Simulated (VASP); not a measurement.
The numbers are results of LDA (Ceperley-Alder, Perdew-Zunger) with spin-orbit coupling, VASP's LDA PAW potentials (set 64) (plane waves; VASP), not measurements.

Input for VASP

### INCAR
```
ALGO = Normal
DIPOL = 0.5 0.5 0.505
EDIFF = 1E-6
ENCUT = 300
GGA_COMPAT = .FALSE.
IDIPOL = 3
ISIF = 2
ISMEAR = 1
LASPH = .TRUE.
LCHARG = .FALSE.
LDIPOL = .TRUE.
LMAXMIX = 4
LNONCOLLINEAR = .TRUE.
LORBIT = 11
LREAL = Auto
LSORBIT = .TRUE.
LWAVE = .FALSE.
MAGMOM = 48*0.0
NELM = 100
PREC = Accurate
SIGMA = 0.2
SYSTEM = CdAs2Ge
```

**KPOINTS**
```
Automatic mesh
0
Gamma
4 2 1
0 0 0
```

**POSCAR**
```
CdAs2Ge
1
    5.8868880000     0.0000000000     0.0000000000
    0.0000000000    12.6143020000     0.0000000000
    0.0000000000     0.0000000000    16.7782000000
Cd Ge As
4 4 8
Direct
  0.0000000000   0.2001720000   0.4848370000
  0.5000000000   0.0046200000   0.4060630000
  0.5000000000   0.7001720000   0.4848370000
  0.0000000000   0.5046200000   0.4060630000
  0.0000000000   0.8957240000   0.5636120000
  0.5000000000   0.0912750000   0.6423930000
  0.5000000000   0.3957240000   0.5636120000
  0.0000000000   0.5912750000   0.6423930000
  0.7500000000   0.1631130000   0.3576070000
  0.2787800000   0.3523960000   0.4454530000
  0.2500000000   0.0416800000   0.5332930000
  0.7212200000   0.2434990000   0.6030030000
  0.2500000000   0.6631130000   0.3576070000
  0.7787800000   0.8523960000   0.4454530000
  0.7500000000   0.5416800000   0.5332930000
  0.2212200000   0.7434990000   0.6030030000
```

POTCAR, in this order: Cd Ge_d As (LDA.64 set). Program: vasp_ncl.

What VASP printed:

**OUTCAR**
```
 ion  position               nearest neighbor table
   1  0.000  0.200  0.485-  10 2.61  11 2.61  12 2.63   9 2.63
   2  0.500  0.005  0.406-  14 2.61   9 2.61  11 2.63
   3  0.500  0.700  0.485-  14 2.61  15 2.61  16 2.63  13 2.63
   4  0.000  0.505  0.406-  10 2.61  13 2.61  15 2.63
   5  0.000  0.896  0.564-  11 2.41  16 2.41  14 2.43
   6  0.500  0.091  0.642-  12 2.41  11 2.43
   7  0.500  0.396  0.564-  15 2.41  12 2.41  10 2.43
   8  0.000  0.591  0.642-  16 2.41  15 2.43
   9  0.750  0.163  0.358-   2 2.61   1 2.63
  10  0.279  0.352  0.445-   7 2.43   1 2.61   4 2.61
  11  0.250  0.042  0.533-   5 2.41   6 2.43   1 2.61   2 2.63
  12  0.721  0.243  0.603-   6 2.41   7 2.41   1 2.63
  13  0.250  0.663  0.358-   4 2.61   3 2.63
  14  0.779  0.852  0.445-   5 2.43   3 2.61   2 2.61
  15  0.750  0.542  0.533-   7 2.41   8 2.43   3 2.61   4 2.63
  16  0.221  0.743  0.603-   8 2.41   5 2.41   3 2.63
  LATTYP: Found a simple orthorhombic cell.
 ALAT       =     5.8868880000
 B/A-ratio  =     2.1427793428
 C/A-ratio  =     2.8500966895
 Subroutine PRICEL returns following result:
  LATTYP: Found a base centered orthorhombic cell.
 ALAT       =     5.8868880000
 B/A-ratio  =     2.1427793428
...
```

File OSZICAR:
```
       N       E                     dE             d eps       ncg     rms          rms(c)
DAV:   1     0.104621106733E+04    0.10462E+04   -0.46095E+04  3104   0.116E+03
DAV:   2     0.788590856180E+02   -0.96735E+03   -0.93511E+03  3144   0.293E+02
DAV:   3    -0.536282374788E+02   -0.13249E+03   -0.12944E+03  3492   0.130E+02
DAV:   4    -0.606535207238E+02   -0.70253E+01   -0.68243E+01  2984   0.352E+01
DAV:   5    -0.609271151570E+02   -0.27359E+00   -0.27240E+00  3608   0.545E+00    0.123E+01
DAV:   6    -0.588112621875E+02    0.21159E+01   -0.37960E+00  3056   0.110E+01    0.910E+00
DAV:   7    -0.587092760487E+02    0.10199E+00   -0.19826E+00  3232   0.496E+00    0.426E+00
DAV:   8    -0.589451118887E+02   -0.23584E+00   -0.91425E-01  3236   0.477E+00    0.281E+00
DAV:   9    -0.585411022898E+02    0.40401E+00   -0.30032E-01  3228   0.325E+00    0.727E-01
DAV:  10    -0.585430958082E+02   -0.19935E-02   -0.67735E-02  3192   0.833E-01    0.426E-01
DAV:  11    -0.585425559645E+02    0.53984E-03   -0.79509E-03  3224   0.298E-01    0.191E-01
DAV:  12    -0.585432413157E+02   -0.68535E-03   -0.27488E-03  3376   0.147E-01    0.124E-01
DAV:  13    -0.585433656035E+02   -0.12429E-03   -0.24805E-03  3064   0.113E-01    0.975E-02
DAV:  14    -0.585435678813E+02   -0.20228E-03   -0.70125E-04  2872   0.743E-02    0.438E-02
DAV:  15    -0.585440138149E+02   -0.44593E-03   -0.29026E-04  2872   0.417E-02    0.299E-02
DAV:  16    -0.585443644529E+02   -0.35064E-03   -0.12469E-04  2784   0.243E-02    0.157E-02
DAV:  17    -0.585445619691E+02   -0.19752E-03   -0.30131E-05  2744   0.144E-02    0.119E-02
DAV:  18    -0.585447640459E+02   -0.20208E-03   -0.26331E-05  2544   0.102E-02    0.601E-03
DAV:  19    -0.585449132488E+02   -0.14920E-03   -0.17370E-05  2352   0.937E-03    0.435E-03
DAV:  20    -0.585450251241E+02   -0.11188E-03   -0.56140E-06  2128   0.568E-03    0.263E-03
DAV:  21    -0.585450992836E+02   -0.74159E-04   -0.24449E-06  2084   0.341E-03    0.192E-03
DAV:  22    -0.585451458480E+02   -0.46564E-04   -0.12773E-06  1940   0.263E-03    0.139E-03
DAV:  23    -0.585451707660E+02   -0.24918E-04   -0.77455E-07  1948   0.200E-03    0.919E-04
DAV:  24    -0.585451824690E+02   -0.11703E-04   -0.41502E-07  1836   0.135E-03    0.545E-04
DAV:  25    -0.585451863355E+02   -0.38665E-05   -0.16976E-07  1760   0.107E-03    0.408E-04
DAV:  26    -0.585451873096E+02   -0.97402E-06   -0.65978E-08  1680   0.646E-04
   1 F= -.58545187E+02 E0= -.58532568E+02  d E =-.378593E-01  mag=     0.0009     0.0001     0.0000
```

### OUTCAR
```
------------------------ aborting loop because EDIFF is reached ----------------------------------------
  FORCE on cell =-STRESS in cart. coord.  units (eV):
  Direction    XX          YY          ZZ          XY          YZ          ZX
  --------------------------------------------------------------------------------------
  Total       -9.1663240     -8.8724751     -5.5072220     -1.9241506     -1.3726806     -1.5179536
  in kB      -11.7872209    -11.4093527     -7.0818839     -2.4743166     -1.7651666     -1.9519771
  external PRESSURE =     -10.0928192 kB  Pullay stress =       0.0000000 kB
  volume of cell :     1245.93
      direct lattice vectors                 reciprocal lattice vectors
     5.886888000  0.000000000  0.000000000     0.169869038  0.000000000  0.000000000
     0.000000000 12.614302000  0.000000000     0.000000000  0.079275096  0.000000000
     0.000000000  0.000000000 16.778200000     0.000000000  0.000000000  0.059601149
 POSITION                                       TOTAL-FORCE (eV/Angst)
 -----------------------------------------------------------------------------------
      0.00000      2.52503      8.13469        -0.247723      0.004915     -0.514398
      2.94344      0.05828      6.81301         0.645632      0.640809      0.244060
      2.94344      8.83218      8.13469        -0.247723      0.004915     -0.514398
      0.00000      6.36543      6.81301         0.645632      0.640809      0.244060
      0.00000     11.29893      9.45639        -0.421593     -0.263528     -0.551760
      2.94344      1.15137     10.77820         0.118192     -0.143009     -0.040807
      2.94344      4.99178      9.45639        -0.421593     -0.263528     -0.551760
      0.00000      7.45852     10.77820         0.118192     -0.143009     -0.040807
      4.41517      2.05756      6.00000        -0.553446     -0.156649      0.531175
      1.64115      4.44523      7.47390         0.643373     -0.298266      0.261848
      1.47172      0.52576      8.94770         0.039396      0.066593     -0.024334
      4.24574      3.07157     10.11730        -0.223830      0.149134      0.094216
      1.47172      8.36471      6.00000        -0.553446     -0.156649      0.531175
      4.58459     10.75238      7.47390         0.643373     -0.298266      0.261848
      4.41517      6.83292      8.94770         0.039396      0.066593     -0.024334
      1.30230      9.37872     10.11730        -0.223830      0.149134      0.094216
 -----------------------------------------------------------------------------------
    total drift:                               -0.003543     -0.011302     -0.020260
  FREE ENERGIE OF THE ION-ELECTRON SYSTEM (eV)
  ---------------------------------------------------
  free  energy   TOTEN  =       -58.5451873096 eV

  energy  without entropy=      -58.5073280026  energy(sigma->0) =      -58.53256754

 total charge

# of ion       s       p       d       tot
------------------------------------------
    1        0.534   0.360   9.459  10.354
    2        0.561   0.266   9.474  10.302
    3        0.534   0.360   9.459  10.354
    4        0.561   0.266   9.474  10.302
    5        1.192   1.081  10.028  12.301
    6        1.280   0.927  10.004  12.212
    7        1.192   1.081  10.028  12.301
    8        1.280   0.927  10.004  12.212
    9        1.299   1.325   0.012   2.636
   10        1.280   1.408   0.023   2.711
   11        1.254   1.503   0.035   2.793
   12        1.271   1.463   0.028   2.762
   13        1.299   1.325   0.012   2.636
   14        1.280   1.408   0.023   2.711
   15        1.254   1.503   0.035   2.793
   16        1.271   1.463   0.028   2.762
--------------------------------------------------
tot         17.342  16.667  78.131 112.140

 magnetization (x)

# of ion       s       p       d       tot
------------------------------------------
    1       -0.000   0.000   0.000   0.000
    2       -0.000   0.000   0.000   0.000
    3       -0.000   0.000   0.000   0.000
    4       -0.000   0.000   0.000   0.000
    5        0.000   0.000   0.000   0.000
    6        0.000   0.000   0.000   0.000
    7        0.000   0.000   0.000   0.000
    8        0.000   0.000   0.000   0.000
    9        0.000   0.000   0.000   0.000
   10        0.000  -0.000   0.000  -0.000
   11       -0.000   0.000   0.000   0.000
   12        0.000   0.000   0.000   0.000
   13        0.000   0.000   0.000   0.000
   14        0.000  -0.000   0.000  -0.000
   15       -0.000   0.000   0.000   0.000
   16        0.000   0.000   0.000   0.000
--------------------------------------------------
tot          0.000   0.000   0.000   0.000

 magnetization (y)

# of ion       s       p       d       tot
------------------------------------------
    1       -0.000   0.000   0.000   0.000
    2       -0.000   0.000   0.000  -0.000
    3       -0.000   0.000   0.000   0.000
    4       -0.000   0.000   0.000  -0.000
    5        0.000   0.000   0.000   0.000
    6        0.000   0.000   0.000   0.000
    7        0.000   0.000   0.000   0.000
    8        0.000   0.000   0.000   0.000
    9        0.000   0.000   0.000   0.000
   10        0.000  -0.000   0.000  -0.000
   11       -0.000   0.000  -0.000   0.000
   12        0.000   0.000   0.000   0.000
   13        0.000   0.000   0.000   0.000
   14        0.000  -0.000   0.000  -0.000
   15       -0.000   0.000  -0.000   0.000
   16        0.000   0.000   0.000   0.000
--------------------------------------------------
tot          0.000   0.000   0.000   0.000

 magnetization (z)

# of ion       s       p       d       tot
...
```
(Selected blocks of OUTCAR.)

At this cut-off the stress carries a Pulay error, which pulls relaxed volumes low. The cell holds a wide vacuum, so values per volume refer to the whole cell.

The cell is a thin slab cut from bulk CdGeAs2 (a chalcopyrite, not a layered material), with vacuum. Its atoms were not relaxed after the cut, so surface atoms have broken bonds and the forces are large.
